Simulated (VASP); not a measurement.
Level of theory: PBEsol GGA, VASP's PBE PAW potentials (set 64) (plane waves; VASP).

A VASP calculation is set up with these files.

**POSCAR**
```
Se
1.0
  2.0216429664  -3.5015883213   0.0000000000
  2.0216429664   3.5015883213   0.0000000000
  0.0000000000   0.0000000000   5.1265898408
Se
3
Cart
  0.5020087214   0.8695046085   3.4177282694
  3.0392684900   0.0000000000   0.0000000000
  0.5020087214  -0.8695046085   1.7088615714
```

### KPOINTS
```
Automatic
0
G
6 6 5
```

INCAR:
```
SYSTEM = Se
PREC = Accurate
ENCUT = 500
EDIFF = 1E-6
NELM = 100
ALGO = Normal
LREAL = .FALSE.
LASPH = .TRUE.
ISMEAR = 0
SIGMA = 0.05
GGA = PS
LMAXMIX = 4
LWAVE = .FALSE.
LCHARG = .FALSE.
IBRION = 2
ISIF = 3
NSW = 40
EDIFFG = -0.02
```

POTCAR, in this order: Se (PBE.64 set). Program: vasp_std.

Without a dispersion term in the relaxation, distances and binding between the weakly bound layers, chains or molecules are unreliable, and so is what depends on them.

Q: What does the run give for the energy per atom (σ→0), volume per atom?

A: 
```json
{
  "energy per atom (σ→0)": "-3.853 eV/atom",
  "volume_per_atom": "24.21 Å³/atom"
}
```

**OSZICAR**
```
...
   1 F= -.11558149E+02 E0= -.11558149E+02  d E =-.115581E+02
       N       E                     dE             d eps       ncg     rms          rms(c)
DAV:   1    -0.115582028315E+02   -0.53994E-04   -0.34095E-03   702   0.378E-01    0.339E-02
DAV:   2    -0.115582009029E+02    0.19285E-05   -0.18655E-04   837   0.920E-02    0.199E-02
DAV:   3    -0.115581932970E+02    0.76059E-05   -0.11432E-05   732   0.206E-02    0.575E-03
DAV:   4    -0.115581922904E+02    0.10065E-05   -0.13388E-06   366   0.711E-03    0.175E-03
DAV:   5    -0.115581921057E+02    0.18478E-06   -0.15471E-07   351   0.314E-03
   2 F= -.11558192E+02 E0= -.11558192E+02  d E =-.430665E-04
```

The compound is Se in the trig structure. This run relaxes it. Symmetry was kept, so distortions that lower it aren't found.
